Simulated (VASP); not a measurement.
Data:

```xyz
3
Lattice="0.0000 3.0022 3.0022 3.0022 0.0000 3.0022 3.0022 3.0022 0.0000" Properties=species:S:1:pos:R:3 pbc="T T T"
Ba     0.0000     0.0000     0.0000
F      1.5011     1.5011     1.5011
F      4.5033     4.5033     4.5033
```

All values below come from PBE GGA, VASP's PBE PAW potentials (set 64) (plane waves; VASP). Numerical set-up: 620 eV cut-off, 6×6×6 Γ-centred mesh, Gaussian smearing of 0.050 eV, potentials Ba_sv F.

Energy and stress use the plane-wave basis of the starting cell.

Problem. The ions, cell shape and volume at an external pressure of 20.0 GPa are relaxed. Give the cell that the relaxation ends in.

Solution. 
```xyz
3
Lattice="0.0000 2.9200 2.9200 2.9200 0.0000 2.9200 2.9200 2.9200 0.0000" Properties=species:S:1:pos:R:3 pbc="T T T"
Ba     0.0000     0.0000     0.0000
F      1.4600     1.4600     1.4600
F      4.3800     4.3800     4.3800
```
Space group Fm-3m (225), at a tolerance of 0.03 Å.

Problem. How do energy and volume change from the first to the last step?

Solution. The energy (σ→0) changes by +131.2 meV/atom and the volume by -8.0 %, in 3 ionic steps.

The compound is BaF2 in the fluorite structure. This run relaxes it under an external pressure of 20 GPa. Symmetry was kept, so distortions that lower it aren't found. Real BaF2 leaves the fluorite structure for denser ones well below this pressure, so the relaxed cell is a hypothetical one, not the stable phase.
